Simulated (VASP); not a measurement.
# LuBi (F-43m) in VASP: notebook

LuBi is run at these levels: PBE; tasks: single point.

Program: VASP 6.6.1. These are calculated values, not measurements. Logs are shortened: lines on timing, memory, paths and dates and some standing lists are left out, and cuts for length are marked.

## (1) The cell of the first run

It takes space group F-43m (No. 216, cubic). The conventional cell has a = 6.925 Å, b = 6.925 Å, c = 6.925 Å, α = 90.00°, β = 90.00°, γ = 90.00°. Within 3.9 Å of Lu (site symmetry -43m) lie 4 Bi at 3.00 Å. Within 3.9 Å of Bi (site symmetry -43m) lie 4 Lu at 3.00 Å.

## (2) Single point, PBE

The input, INCAR:

```
PREC = Accurate ; ENCUT = 600
EDIFF = 1E-6 ; ISMEAR = 1
SIGMA = 0.2 ; LREAL = False
LASPH = True ; NELM = 120
ALGO = Normal ; ISIF = 2
LWAVE = False ; LCHARG = False
GGA = PE ; NBANDS = 27
GGA_COMPAT = False
```

The input, KPOINTS:

```
Automatic mesh
0
Gamma
  4 4 4
```

The input, POSCAR:

```
LuBi
1.0
    0.0000000000      3.4623562563      3.4623562563
    3.4623562563      0.0000000000      3.4623562563
    3.4623562563      3.4623562563      0.0000000000
Lu Bi
1 1
Direct
    0.0000000000      0.0000000000      0.0000000000
    0.2500000000      0.2500000000      0.2500000000
```

Potentials or basis: VASP PAW PBE potentials, release 64 (Lu, Bi_d).

Launch:

```
cat potpaw_PBE.64/Lu/POTCAR potpaw_PBE.64/Bi_d/POTCAR > POTCAR
mpirun -np 1 vasp_std > vasp.out
```

OUTCAR:

```text
PREC = Accurate
   ENCUT = 600
   EDIFF = 1E-6
   ISMEAR = 1
   LREAL = False
   LASPH = True
   NELM = 120
   ISIF = 2
   GGA = PE

 ion  position               nearest neighbor table
   1  0.000  0.000  0.000-   2 3.00   2 3.00   2 3.00   2 3.00
   2  0.250  0.250  0.250-   1 3.00   1 3.00   1 3.00   1 3.00

  LATTYP: Found a face centered cubic cell.
 ALAT       =     6.9247125126

  Lattice vectors:

 A1 = (   0.0000000000,   3.4623562563,   3.4623562563)
 A2 = (   3.4623562563,   0.0000000000,   3.4623562563)
 A3 = (   3.4623562563,   3.4623562563,   0.0000000000)

Analysis of symmetry for initial positions (statically):
=====================================================================
 Subroutine PRICEL returns:
 Original cell was already a primitive cell.

 Routine SETGRP: Setting up the symmetry group for a
 face centered cubic supercell.

 Subroutine GETGRP returns: Found 24 space group operations
 (whereof 24 operations were pure point group operations)
 out of a pool of 48 trial point group operations.

The static configuration has the point symmetry T_d .

Analysis of symmetry for dynamics (positions and initial velocities):
=====================================================================
 Subroutine PRICEL returns:
 Original cell was already a primitive cell.

 Routine SETGRP: Setting up the symmetry group for a
 face centered cubic supercell.

 Subroutine GETGRP returns: Found 24 space group operations
 (whereof 24 operations were pure point group operations)
 out of a pool of 48 trial point group operations.

The dynamic configuration has the point symmetry T_d .

 Subroutine INISYM returns: Found 24 space group operations
 (whereof 24 operations are pure point group operations),
 and found     1 'primitive' translations

----------------------------------------------------------------------------------------

                                     Primitive cell

  volume of cell :      83.0128

  direct lattice vectors                    reciprocal lattice vectors
     0.000000000  3.462356256  3.462356256    -0.144410327  0.144410327  0.144410327
     3.462356256  0.000000000  3.462356256     0.144410327 -0.144410327  0.144410327
     3.462356256  3.462356256  0.000000000     0.144410327  0.144410327 -0.144410327

  length of vectors
     4.896511175  4.896511175  4.896511175     0.250126024  0.250126024  0.250126024

  position of ions in fractional coordinates (direct lattice)
     0.000000000  0.000000000  0.000000000
     0.250000000  0.250000000  0.250000000

  ion indices of the primitive-cell ions
   primitive index   ion index
                 1           1
                 2           2

----------------------------------------------------------------------------------------

 KPOINTS: Automatic mesh

Automatic generation of k-mesh.
 Grid dimensions read from file:
 generate k-points for:    4    4    4

 Generating k-lattice:

  Cartesian coordinates                     Fractional coordinates (reciprocal lattice)
    -0.036102582  0.036102582  0.036102582     0.250000000  0.000000000  0.000000000
     0.036102582 -0.036102582  0.036102582     0.000000000  0.250000000  0.000000000
     0.036102582  0.036102582 -0.036102582     0.000000000  0.000000000  0.250000000

  Length of vectors
     0.062531506  0.062531506  0.062531506

  Shift w.r.t. Gamma in fractional coordinates (k-lattice)
     0.000000000  0.000000000  0.000000000

 Subroutine IBZKPT returns following result:
 ===========================================

 Found      8 irreducible k-points:

 Following reciprocal coordinates:
            Coordinates               Weight
  0.000000  0.000000  0.000000      1.000000
  0.250000  0.000000  0.000000      8.000000
  0.500000  0.000000  0.000000      4.000000
  0.250000  0.250000  0.000000      6.000000
  0.500000  0.250000  0.000000     24.000000
 -0.250000  0.250000  0.000000     12.000000
  0.500000  0.500000  0.000000      3.000000
 -0.250000  0.500000  0.250000      6.000000
   k-points           NKPTS =      8   k-points in BZ     NKDIM =      8   number of bands    NBANDS=     27
   number of dos      NEDOS =    301   number of ions     NIONS =      2
   total plane-waves  NPLWV =  64000
   dimension x,y,z NGX =    40 NGY =   40 NGZ =   40
   dimension x,y,z NGXF=    80 NGYF=   80 NGZF=   80
   ions per type =               1   1
   NGX,Y,Z   is equivalent  to a cutoff of  13.58, 13.58, 13.58 a.u.
   NGXF,Y,Z  is equivalent  to a cutoff of  27.16, 27.16, 27.16 a.u.
 SYSTEM =  unknown system
   PREC   = accura    normal or accurate (medium, high low for compatibility)
   ISTART =      0    job   : 0-new  1-cont  2-samecut
   ICHARG =      2    charge: 1-file 2-atom 10-const
   ISPIN  =      1    spin polarized calculation?
   LNONCOLLINEAR =      F non collinear calculations
   LSORBIT =      F    spin-orbit coupling
   LASPH  =      T    aspherical Exc in radial PAW
   ENCUT  =  600.0 eV  44.10 Ry    6.64 a.u.   9.78  9.78  9.78*2*pi/ulx,y,z
   NELM   =    120;   NELMIN=  2; NELMDL= -5     # of ELM steps
   EDIFF  = 0.1E-05   stopping-criterion for ELM
   LREAL  =      F    real-space projection
   EDIFFG = 0.1E-04   stopping-criterion for IOM
   NSW    =      0    number of steps for IOM
   IBRION =     -1    ionic relax: 0-MD 1-quasi-New 2-CG
   NFREE  =      0    steps in history (QN), initial steepest desc. (CG)
   ISIF   =      2    stress and relaxation
   ISYM   =      2    0-nonsym 1-usesym 2-fastsym
   POTIM  = 0.5000    time-step for ionic-motion
   TEBEG  =    0.0;   TEEND  =   0.0 temperature during run
   PSTRESS=    0.0 pullay stress
   NELECT =      40.0000    total number of electrons
   NUPDOWN=      -1.0000    fix difference up-down
   EMIN   =  10.00;   EMAX   =-10.00  energy-range for DOS
   EFERMI =   0.00;   METHOD = LEGACY
   ISMEAR =     1;   SIGMA  =   0.20  broadening in eV -4-tet -1-fermi 0-gaus
   EFERMI_NEDOS =   21; number of points for ismear=-14 and -15
   IALGO  =     38    algorithm
   IMIX   =      4    mixing-type and parameters
     AMIX     =   0.40;   BMIX     =  1.00
     AMIX_MAG =   1.60;   BMIX_MAG =  1.00
  volume/ion in A,a.u.               =      41.51       280.10
  Fermi-wavevector in a.u.,A,eV,Ry     =   1.283452  2.425373 22.412195  1.647250
  Thomas-Fermi vector in A             =   2.415704
   LORBIT       =      0    0 simple, 1 ext, 2 COOP (PROOUT), +10 PAW based schemes
   GGA     = PE    functional components
   LHFCALC =     F    Hartree Fock is set to
   AEXX    =    0.0000 exact exchange contribution
   IVDW    =     0    specifies the selected vdW correction
   LEPSILON=     F    determine dielectric tensor
   LRPA    =     F    only Hartree local field effects (RPA)
 non-spin polarized calculation
 Methfessel and Paxton  Order N= 1 SIGMA  =   0.20
  energy-cutoff  :      600.00
  volume of cell :       83.01
 maximum number of plane-waves:      2788
   NGX = 19   NGY = 19   NGZ = 19

 number of electron      40.0000003 magnetization

 Free energy of the ion-electron system (eV)
  ---------------------------------------------------
  ext. energy  EPLUGINS =         0.00000000
  ---------------------------------------------------
  free energy    TOTEN  =        -8.90729102 eV

  energy without entropy =       -8.92486969  energy(sigma->0) =       -8.91315058

 E-fermi :   1.7103     XC(G=0):  -8.5722

 val. band max:        1.6351809794   @ k =   0.5000   0.5000   0.0000
 cond. band min:       3.1307980629   @ k =   0.5000   0.5000   0.0000
 fundamental gap:      1.4956170835
 Fermi energy:         1.7103255489

 k-point     1 :       0.0000    0.0000    0.0000
  band No.  band energies     occupation
      1     -54.4926      2.00000
      2     -25.1521      2.00000
      3     -25.1521      2.00000
      4     -25.1521      2.00000
      5     -19.0439      2.00000
      6     -19.0439      2.00000
[... 19 lines left out ...]
     26       8.3318      0.00000
     27       8.6099      0.00000

 k-point     2 :       0.2500    0.0000    0.0000
  band No.  band energies     occupation
      1     -54.4925      2.00000
      2     -25.1549      2.00000
      3     -25.1521      2.00000
      4     -25.1521      2.00000
      5     -19.0535      2.00000
      6     -19.0464      2.00000
[... 19 lines left out ...]
     26       7.3597      0.00000
     27       8.5243      0.00000

 k-point     3 :       0.5000    0.0000    0.0000
  band No.  band energies     occupation
      1     -54.4925      2.00000
      2     -25.1577      2.00000
      3     -25.1520      2.00000
      4     -25.1520      2.00000
      5     -19.0631      2.00000
      6     -19.0480      2.00000
[... 19 lines left out ...]
     26       6.1589      0.00000
     27      10.0691      0.00000

 k-point     4 :       0.2500    0.2500    0.0000
  band No.  band energies     occupation
      1     -54.4925      2.00000
      2     -25.1556      2.00000
      3     -25.1521      2.00000
      4     -25.1521      2.00000
      5     -19.0559      2.00000
      6     -19.0473      2.00000
[... 19 lines left out ...]
     26       6.5358      0.00000
     27       8.6135      0.00000

 k-point     5 :       0.5000    0.2500    0.0000
  band No.  band energies     occupation
      1     -54.4924      2.00000
      2     -25.1571      2.00000
      3     -25.1533      2.00000
      4     -25.1521      2.00000
      5     -19.0624      2.00000
      6     -19.0523      2.00000
[... 19 lines left out ...]
     26       7.5042      0.00000
     27       9.3378      0.00000

 k-point     6 :      -0.2500    0.2500    0.0000
  band No.  band energies     occupation
      1     -54.4925      2.00000
      2     -25.1559      2.00000
      3     -25.1538      2.00000
      4     -25.1520      2.00000
      5     -19.0594      2.00000
      6     -19.0518      2.00000
[... 19 lines left out ...]
     26       6.9353      0.00000
     27       8.4599      0.00000

 k-point     7 :       0.5000    0.5000    0.0000
  band No.  band energies     occupation
      1     -54.4924      2.00000
      2     -25.1590      2.00000
      3     -25.1521      2.00000
      4     -25.1521      2.00000
      5     -19.0663      2.00000
      6     -19.0507      2.00000
[... 19 lines left out ...]
     26       8.4784      0.00000
     27       9.2910      0.00000

 k-point     8 :      -0.2500    0.5000    0.2500
  band No.  band energies     occupation
      1     -54.4924      2.00000
      2     -25.1562      2.00000
      3     -25.1550      2.00000
      4     -25.1521      2.00000
      5     -19.0627      2.00000
      6     -19.0543      2.00000
[... 19 lines left out ...]
     26       9.0213      0.00000
     27       9.2458      0.00000

------------------------ aborting loop because EDIFF is reached ----------------------------------------

  FORCE on cell =-STRESS in cart. coord.  units (eV):
  Direction    XX          YY          ZZ          XY          YZ          ZX
  --------------------------------------------------------------------------------------
  -------------------------------------------------------------------------------------
  Total        0.4487454      0.4487454      0.4487454     -0.0000000      0.0000000     -0.0000000
  in kB        8.6609458      8.6609458      8.6609458     -0.0000000      0.0000000     -0.0000000
  external PRESSURE =       8.6609458 kB  Pullay stress =       0.0000000 kB

 VOLUME and BASIS-vectors are now :
 -----------------------------------------------------------------------------
  energy-cutoff  :      600.00
  volume of cell :       83.01
      direct lattice vectors                 reciprocal lattice vectors
     0.000000000  3.462356256  3.462356256    -0.144410327  0.144410327  0.144410327
     3.462356256  0.000000000  3.462356256     0.144410327 -0.144410327  0.144410327
     3.462356256  3.462356256  0.000000000     0.144410327  0.144410327 -0.144410327

 POSITION                                       TOTAL-FORCE (eV/Angst)
 -----------------------------------------------------------------------------------
      0.00000      0.00000      0.00000        -0.000000     -0.000000     -0.000000
      1.73118      1.73118      1.73118         0.000000      0.000000      0.000000
 -----------------------------------------------------------------------------------
    total drift:                                0.000000      0.000000      0.000000

  FREE ENERGIE OF THE ION-ELECTRON SYSTEM (eV)
  ---------------------------------------------------
  free  energy   TOTEN  =        -8.9072910161 eV

  energy  without entropy=       -8.9248696936  energy(sigma->0) =       -8.91315058
```

It took 38 s on 1 thread of Intel Xeon 8481C, shared host; peak memory 0.25 GiB.

Results:

* Free energy: -8.9073 eV
* Pressure: 0.9 GPa
* Band gap on the k mesh: 1.50 eV

Levels at points of the mesh, in eV from the valence-band top:
| k point | band 18 | band 19 | band 20 | band 21 | band 22 | band 23 |
| --- | --- | --- | --- | --- | --- | --- |
| (0.00, 0.00, 0.00) | -0.36 | -0.36 | -0.36 | 1.83 | 3.07 | 3.07 |
| (0.50, 0.00, 0.00) | -2.15 | -0.17 | -0.17 | 2.63 | 3.27 | 3.27 |
| (0.50, 0.50, 0.00) | -2.27 | 0.00 | 0.00 | 1.50 | 2.38 | 3.56 |

Caveat: the structure was generated, so it needn't be the stable form of LuBi; spin-orbit coupling is left out, which moves the levels of the heavy elements.

[end of part 1 of 2]
